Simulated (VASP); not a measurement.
# AlGa7N8 (P1) in VASP: single point with PBEsol

Aim: the single point of AlGa7N8 with PBEsol.

Everything below comes from runs of VASP 6.6.1. Logs are shortened: lines on timing, memory, paths and dates and some standing lists are left out, and cuts for length are marked.

## 1. The cell of the first run

The typed cell holds 64 atoms: a = 8.966 Å, b = 8.966 Å, c = 8.966 Å, α = 90.00°, β = 90.00°, γ = 90.00°.

## 2. Single point, PBEsol

INCAR

```
PREC = Accurate
ENCUT = 520
EDIFF = 1E-6
ISMEAR = -1
SIGMA = 0.05
LREAL = Auto
LASPH = T
NELM = 60
ALGO = Normal
ISIF = 2
LWAVE = F
LCHARG = F
GGA = PS
NBANDS = 306
ISYM = 0
```

KPOINTS

```
Automatic mesh
0
Gamma
  1 1 1
  0.25 0.25 0.25
```

POSCAR

```
AlGa7N8
1.0
    8.9656695395      0.0000000000      0.0000000000
    0.0000000000      8.9656695395      0.0000000000
    0.0000000000      0.0000000000      8.9656695395
Ga N Al
28 32 4
Direct
    0.9991920000      0.9999750000      0.0013970000
    0.9995430000      0.0007470000      0.4992280000
    0.9989610000      0.5002900000      0.0026270000
    0.9997300000      0.4994530000      0.4975980000
    0.5006370000      0.9995140000      0.0005180000
    0.4999370000      0.0000780000      0.4998720000
    0.5005670000      0.5007780000      0.0020520000
    0.4998550000      0.5001740000      0.4985100000
    0.2492290000      0.2508920000      0.0019470000
    0.2488600000      0.2511760000      0.4983940000
    0.2496070000      0.7492130000      0.0013170000
    0.2497900000      0.7490930000      0.4989890000
    0.7507720000      0.2511530000      0.0019450000
    0.7504660000      0.2509430000      0.4984910000
    0.7501030000      0.7490860000      0.4991320000
    0.2489890000      0.0007110000      0.2499540000
    0.2496800000      0.0001110000      0.7503080000
    0.2496360000      0.5001130000      0.7503100000
    0.7506680000      0.9999050000      0.2495910000
    0.7498280000      0.9994620000      0.7510400000
    0.7501640000      0.5007170000      0.7509350000
    0.9997010000      0.2503920000      0.7503900000
    0.9988250000      0.7486370000      0.2493720000
    0.9990790000      0.7496760000      0.7509740000
    0.4998920000      0.2516470000      0.2502290000
    0.4999260000      0.2503960000      0.7503330000
    0.5005760000      0.7483550000      0.2495390000
    0.5005280000      0.7500520000      0.7509350000
    0.1211860000      0.1281690000      0.1282740000
    0.1248280000      0.1255690000      0.6247540000
    0.1277520000      0.6222690000      0.1283930000
    0.1238480000      0.6245450000      0.6245850000
    0.6246100000      0.1255550000      0.1255150000
    0.6254640000      0.1253050000      0.6247800000
    0.6313390000      0.6248590000      0.1255280000
    0.6245400000      0.6248520000      0.6248160000
    0.3723640000      0.3785450000      0.1282350000
    0.3746790000      0.3751540000      0.6243750000
    0.3748360000      0.8749830000      0.1255600000
    0.3748950000      0.8744560000      0.6250250000
    0.8749370000      0.3753860000      0.1315350000
    0.8750460000      0.3756250000      0.6250340000
    0.8719170000      0.8715550000      0.1222240000
    0.8747250000      0.8749080000      0.6244630000
    0.3750570000      0.1254440000      0.3748700000
    0.3746330000      0.1252940000      0.8761360000
    0.3715970000      0.6215070000      0.3712730000
    0.3751230000      0.6248420000      0.8756870000
    0.8778560000      0.1279930000      0.3717160000
    0.8746690000      0.1255080000      0.8757780000
    0.8715440000      0.6218070000      0.3717600000
    0.8723910000      0.6275000000      0.8790150000
    0.1245060000      0.3749250000      0.3687080000
    0.1239850000      0.3756810000      0.8759480000
    0.1238800000      0.8744640000      0.3744500000
    0.1247360000      0.8749630000      0.8760080000
    0.6279040000      0.3785340000      0.3718300000
    0.6249460000      0.3751910000      0.8760710000
    0.6248420000      0.8748940000      0.3748060000
    0.6279340000      0.8718450000      0.8786640000
    0.7495740000      0.7490130000      0.0009450000
    0.2487030000      0.4990990000      0.2499880000
    0.7501490000      0.4999310000      0.2491010000
    0.9993200000      0.2512640000      0.2499550000
```

Potentials or basis: VASP PAW PBE potentials, release 64 (Ga_d, N, Al).

Run with:

```bash
> cat potpaw_PBE.64/Ga_d/POTCAR potpaw_PBE.64/N/POTCAR potpaw_PBE.64/Al/POTCAR > POTCAR
> mpirun -np 1 vasp_std > vasp.out
```

OUTCAR:

```text
PREC = Accurate
   ENCUT = 520
   EDIFF = 1E-6
   ISMEAR = -1
   LREAL = Auto
   LASPH = T
   NELM = 60
   ISIF = 2
   GGA = PS
   ISYM = 0

 ion  position               nearest neighbor table
   1  0.999  1.000  0.001-  50 1.94  56 1.95  43 1.95  29 1.95
   2  1.000  0.001  0.499-  55 1.94  30 1.94  44 1.95  49 1.95
   3  0.999  0.500  0.003-  54 1.95  31 1.95  52 1.95  41 1.96  63 3.14
   4  1.000  0.499  0.498-  42 1.95  32 1.95  51 1.95  53 1.96
   5  0.501  1.000  0.001-  33 1.94  39 1.94  46 1.95  60 1.95
   6  0.500  0.000  0.500-  59 1.94  45 1.94  34 1.94  40 1.95
   7  0.501  0.501  0.002-  48 1.95  58 1.95  37 1.95  35 1.96
   8  0.500  0.500  0.499-  36 1.94  38 1.95  57 1.95  47 1.95
   9  0.249  0.251  0.002-  54 1.95  46 1.95  37 1.95  29 1.95
[... 49 lines left out ...]
  59  0.625  0.875  0.375-   6 1.94  15 1.94  19 1.95  27 1.95
  60  0.628  0.872  0.879-  61 1.90   5 1.95  28 1.95  20 1.95
  61  0.750  0.749  0.001-  43 1.90  52 1.90  60 1.90  35 1.90  63 3.15
  62  0.249  0.499  0.250-  31 1.89  37 1.89  47 1.90  53 1.90  64 3.15
  63  0.750  0.500  0.249-  51 1.89  57 1.90  41 1.90  35 1.90   3 3.14  61 3.15  64 3.16
  64  0.999  0.251  0.250-  49 1.90  29 1.90  41 1.90  53 1.90  62 3.15  63 3.16

IMPORTANT INFORMATION: All symmetrisations will be switched off!
NOSYMM: (Re-)initialisation of all symmetry stuff for point group C_1.

----------------------------------------------------------------------------------------

                                     Primitive cell

  volume of cell :     720.6895

  direct lattice vectors                    reciprocal lattice vectors
     8.965669540  0.000000000  0.000000000     0.111536567  0.000000000  0.000000000
     0.000000000  8.965669540  0.000000000     0.000000000  0.111536567  0.000000000
     0.000000000  0.000000000  8.965669540     0.000000000  0.000000000  0.111536567

  length of vectors
     8.965669540  8.965669540  8.965669540     0.111536567  0.111536567  0.111536567

  position of ions in fractional coordinates (direct lattice)
     0.999192000  0.999975000  0.001397000
     0.999543000  0.000747000  0.499228000
     0.998961000  0.500290000  0.002627000
     0.999730000  0.499453000  0.497598000
     0.500637000  0.999514000  0.000518000
     0.499937000  0.000078000  0.499872000
[... 56 lines left out ...]
     0.750149000  0.499931000  0.249101000
     0.999320000  0.251264000  0.249955000

  ion indices of the primitive-cell ions
   primitive index   ion index
                 1           1
                 2           2
                 3           3
                 4           4
                 5           5
                 6           6
[... 56 lines left out ...]
                63          63
                64          64

----------------------------------------------------------------------------------------

 KPOINTS: Automatic mesh

Automatic generation of k-mesh.
 Grid dimensions read from file:
 generate k-points for:    1    1    1

 Generating k-lattice:

  Cartesian coordinates                     Fractional coordinates (reciprocal lattice)
     0.111536567  0.000000000  0.000000000     1.000000000  0.000000000  0.000000000
     0.000000000  0.111536567  0.000000000     0.000000000  1.000000000  0.000000000
     0.000000000  0.000000000  0.111536567     0.000000000  0.000000000  1.000000000

  Length of vectors
     0.111536567  0.111536567  0.111536567

  Shift w.r.t. Gamma in fractional coordinates (k-lattice)
     0.250000000  0.250000000  0.250000000

 Subroutine IBZKPT returns following result:
 ===========================================

 Found      4 irreducible k-points:

 Following reciprocal coordinates:
            Coordinates               Weight
  0.250000  0.250000  0.250000      2.000000
 -0.250000  0.250000  0.250000      2.000000
 -0.250000 -0.250000  0.250000      2.000000
  0.250000 -0.250000  0.250000      2.000000
   k-points           NKPTS =      4   k-points in BZ     NKDIM =      4   number of bands    NBANDS=    306
   number of dos      NEDOS =    301   number of ions     NIONS =     64
   total plane-waves  NPLWV = 343000
   dimension x,y,z NGX =    70 NGY =   70 NGZ =   70
   dimension x,y,z NGXF=   140 NGYF=  140 NGZF=  140
   ions per type =              28  32   4
   NGX,Y,Z   is equivalent  to a cutoff of  12.98, 12.98, 12.98 a.u.
   NGXF,Y,Z  is equivalent  to a cutoff of  25.96, 25.96, 25.96 a.u.
 SYSTEM =  unknown system
   PREC   = accura    normal or accurate (medium, high low for compatibility)
   ISTART =      0    job   : 0-new  1-cont  2-samecut
   ICHARG =      2    charge: 1-file 2-atom 10-const
   ISPIN  =      1    spin polarized calculation?
   LNONCOLLINEAR =      F non collinear calculations
   LSORBIT =      F    spin-orbit coupling
   LASPH  =      T    aspherical Exc in radial PAW
   ENCUT  =  520.0 eV  38.22 Ry    6.18 a.u.  16.67 16.67 16.67*2*pi/ulx,y,z
   NELM   =     60;   NELMIN=  2; NELMDL= -5     # of ELM steps
   EDIFF  = 0.1E-05   stopping-criterion for ELM
   LREAL  =      T    real-space projection
   EDIFFG = 0.1E-04   stopping-criterion for IOM
   NSW    =      0    number of steps for IOM
   IBRION =     -1    ionic relax: 0-MD 1-quasi-New 2-CG
   NFREE  =      0    steps in history (QN), initial steepest desc. (CG)
   ISIF   =      2    stress and relaxation
   ISYM   =      0    0-nonsym 1-usesym 2-fastsym
   POTIM  = 0.5000    time-step for ionic-motion
   TEBEG  =    0.0;   TEEND  =   0.0 temperature during run
   PSTRESS=    0.0 pullay stress
   NELECT =     536.0000    total number of electrons
   NUPDOWN=      -1.0000    fix difference up-down
   EMIN   =  10.00;   EMAX   =-10.00  energy-range for DOS
   EFERMI =   0.00;   METHOD = LEGACY
   ISMEAR =    -1;   SIGMA  =   0.05  broadening in eV -4-tet -1-fermi 0-gaus
   EFERMI_NEDOS =   21; number of points for ismear=-14 and -15
   IALGO  =     38    algorithm
   IMIX   =      4    mixing-type and parameters
     AMIX     =   0.40;   BMIX     =  1.00
     AMIX_MAG =   1.60;   BMIX_MAG =  1.00
  volume/ion in A,a.u.               =      11.26        75.99
  Fermi-wavevector in a.u.,A,eV,Ry     =   1.483248  2.802932 29.933142  2.200024
  Thomas-Fermi vector in A             =   2.596933
   LORBIT       =      0    0 simple, 1 ext, 2 COOP (PROOUT), +10 PAW based schemes
   GGA     = PS    functional components
   LHFCALC =     F    Hartree Fock is set to
   AEXX    =    0.0000 exact exchange contribution
   IVDW    =     0    specifies the selected vdW correction
   LEPSILON=     F    determine dielectric tensor
   LRPA    =     F    only Hartree local field effects (RPA)
 non-spin polarized calculation
  energy-cutoff  :      520.00
  volume of cell :      720.69
 maximum number of plane-waves:     19381
 NGX is ok and might be reduce to    70
   NGX = 33   NGY = 33   NGZ = 33

 number of electron     536.0000117 magnetization

 Free energy of the ion-electron system (eV)
  ---------------------------------------------------
  ext. energy  EPLUGINS =         0.00000000
  ---------------------------------------------------
  free energy    TOTEN  =      -429.83589405 eV

  energy without entropy =     -429.83589405  energy(sigma->0) =     -429.83589405

 E-fermi :   6.4222     XC(G=0): -11.8399

 val. band max:        5.1484958851   @ k =   0.2500   0.2500   0.2500
 cond. band min:       8.3737449620   @ k =   0.2500  -0.2500   0.2500
 fundamental gap:      3.2252490769
 Fermi energy:         6.4222376977

 k-point     1 :       0.2500    0.2500    0.2500
  band No.  band energies     occupation
      1     -10.3999      2.00000
      2     -10.0319      2.00000
      3     -10.0174      2.00000
      4     -10.0000      2.00000
      5      -9.8059      2.00000
      6      -9.7934      2.00000
[... 272 lines left out ...]
    279      10.1892      0.00000
    280      10.4829      0.00000

 k-point     2 :      -0.2500    0.2500    0.2500
  band No.  band energies     occupation
      1     -10.3999      2.00000
      2     -10.0277      2.00000
      3     -10.0214      2.00000
      4     -10.0022      2.00000
      5      -9.8008      2.00000
      6      -9.7829      2.00000
[... 272 lines left out ...]
    279      10.1916      0.00000
    280      10.4919      0.00000

 k-point     3 :      -0.2500   -0.2500    0.2500
  band No.  band energies     occupation
      1     -10.3998      2.00000
      2     -10.0356      2.00000
      3     -10.0163      2.00000
      4      -9.9980      2.00000
      5      -9.8092      2.00000
      6      -9.7871      2.00000
[... 272 lines left out ...]
    279      10.1944      0.00000
    280      10.4671      0.00000

 k-point     4 :       0.2500   -0.2500    0.2500
  band No.  band energies     occupation
      1     -10.3999      2.00000
      2     -10.0330      2.00000
      3     -10.0234      2.00000
      4      -9.9916      2.00000
      5      -9.8114      2.00000
      6      -9.7859      2.00000
[... 272 lines left out ...]
    279      10.1920      0.00000
    280      10.4721      0.00000
 [bands above 280 left out]

------------------------ aborting loop because EDIFF is reached ----------------------------------------

  FORCE on cell =-STRESS in cart. coord.  units (eV):
  Direction    XX          YY          ZZ          XY          YZ          ZX
  --------------------------------------------------------------------------------------
  -------------------------------------------------------------------------------------
  Total       -0.8445876     -0.7889735     -0.9545111      0.0142092     -0.0125049      0.0158621
  in kB       -1.8776174     -1.7539808     -2.1219901      0.0315888     -0.0277998      0.0352634
  external PRESSURE =      -1.9178628 kB  Pullay stress =       0.0000000 kB

 VOLUME and BASIS-vectors are now :
 -----------------------------------------------------------------------------
  energy-cutoff  :      520.00
  volume of cell :      720.69
      direct lattice vectors                 reciprocal lattice vectors
     8.965669540  0.000000000  0.000000000     0.111536567  0.000000000  0.000000000
     0.000000000  8.965669540  0.000000000     0.000000000  0.111536567  0.000000000
     0.000000000  0.000000000  8.965669540     0.000000000  0.000000000  0.111536567

 POSITION                                       TOTAL-FORCE (eV/Angst)
 -----------------------------------------------------------------------------------
      8.95843      8.96545      0.01253        -0.005944      0.005908      0.000084
      8.96157      0.00670      4.47591        -0.000704     -0.012893      0.004534
      8.95635      4.48543      0.02355         0.009414     -0.001717     -0.009785
      8.96325      4.47793      4.46130        -0.013241     -0.004565     -0.000768
      4.48855      8.96131      0.00464        -0.009185     -0.001334      0.000028
      4.48227      0.00070      4.48169        -0.002825     -0.001149     -0.002826
[... 56 lines left out ...]
      6.72559      4.48222      2.23336         0.016178      0.015122      0.022335
      8.95957      2.25275      2.24101         0.033619      0.022920      0.017812
 -----------------------------------------------------------------------------------
    total drift:                                0.012430     -0.010239      0.009545

  FREE ENERGIE OF THE ION-ELECTRON SYSTEM (eV)
  ---------------------------------------------------
  free  energy   TOTEN  =      -429.8358940467 eV

  energy  without entropy=     -429.8358940467  energy(sigma->0) =     -429.83589405
```

It took 41 min on 1 thread of Intel Xeon Platinum 8259CL at 2.50GHz (Skylake/Cascade Lake), shared host; peak memory 1.1 GiB.

What came out:

- Free energy: -429.8359 eV
- Pressure: -0.2 GPa
- Largest force: 0.052 eV/Å
- Band gap on the k mesh: 3.23 eV

Forces on the atoms (eV/Å):
```
Ga  -0.006  0.006  0.000
Ga  -0.001 -0.013  0.005
Ga   0.009 -0.002 -0.010
Ga  -0.013 -0.005 -0.001
Ga  -0.009 -0.001  0.000
Ga  -0.003 -0.001 -0.003
Ga   0.009  0.001 -0.004
Ga  -0.008 -0.005 -0.002
Ga  -0.003  0.004 -0.003
Ga  -0.004 -0.013  0.000
Ga  -0.003  0.000 -0.009
Ga  -0.002 -0.006 -0.006
Ga  -0.001  0.000  0.007
Ga  -0.013 -0.008  0.004
Ga  -0.001 -0.006 -0.002
Ga  -0.001 -0.007 -0.007
Ga  -0.005 -0.004 -0.005
Ga  -0.006 -0.007 -0.003
Ga  -0.001  0.000 -0.008
Ga  -0.006  0.000 -0.010
Ga  -0.003 -0.001  0.000
Ga  -0.003 -0.004 -0.005
Ga  -0.011 -0.001 -0.004
Ga  -0.001 -0.003 -0.010
Ga   0.008 -0.006 -0.002
Ga  -0.002 -0.005 -0.006
Ga  -0.014  0.002 -0.003
Ga   0.002 -0.001  0.002
N   -0.017 -0.018 -0.006
N    0.002  0.002  0.002
N   -0.015 -0.021 -0.015
N    0.005  0.005  0.007
N    0.002  0.005  0.004
N    0.005  0.004  0.003
N   -0.023 -0.034 -0.030
N    0.002  0.005  0.003
N   -0.021 -0.013 -0.012
N    0.004  0.007  0.005
N    0.005  0.004  0.004
N    0.002  0.005  0.002
N   -0.037 -0.031 -0.020
N    0.005  0.004  0.004
N    0.020  0.018  0.017
N    0.006  0.006  0.004
N    0.004  0.005  0.004
N    0.006  0.005  0.006
N    0.018  0.019  0.027
N    0.001  0.008  0.005
N   -0.006 -0.007 -0.016
N    0.006  0.006  0.001
N    0.017  0.019  0.021
N   -0.016 -0.009 -0.006
N    0.001  0.001 -0.003
N    0.005  0.008  0.005
N    0.004  0.008  0.004
N    0.007 -0.002  0.003
N   -0.004 -0.009 -0.017
N    0.005  0.006  0.005
N    0.003  0.004  0.005
N   -0.007 -0.018 -0.013
Al   0.019  0.028  0.023
Al   0.031  0.025  0.021
Al   0.016  0.015  0.022
Al   0.034  0.023  0.018
```

Levels at points of the mesh, in eV from the valence-band top:
```tsv
k point	band 264	band 265	band 266	band 267	band 268	band 269	band 270	band 271	band 272	band 273
(0.25, 0.25, 0.25)	-0.42	-0.39	-0.36	-0.01	0.00	3.23	4.11	4.12	4.12	4.59
```

Caveat: the PAW data sets were made with another functional, which shifts forces and pressure a little; a shifted mesh leaves out Γ, where band edges can lie. A k mesh can miss the band edges.
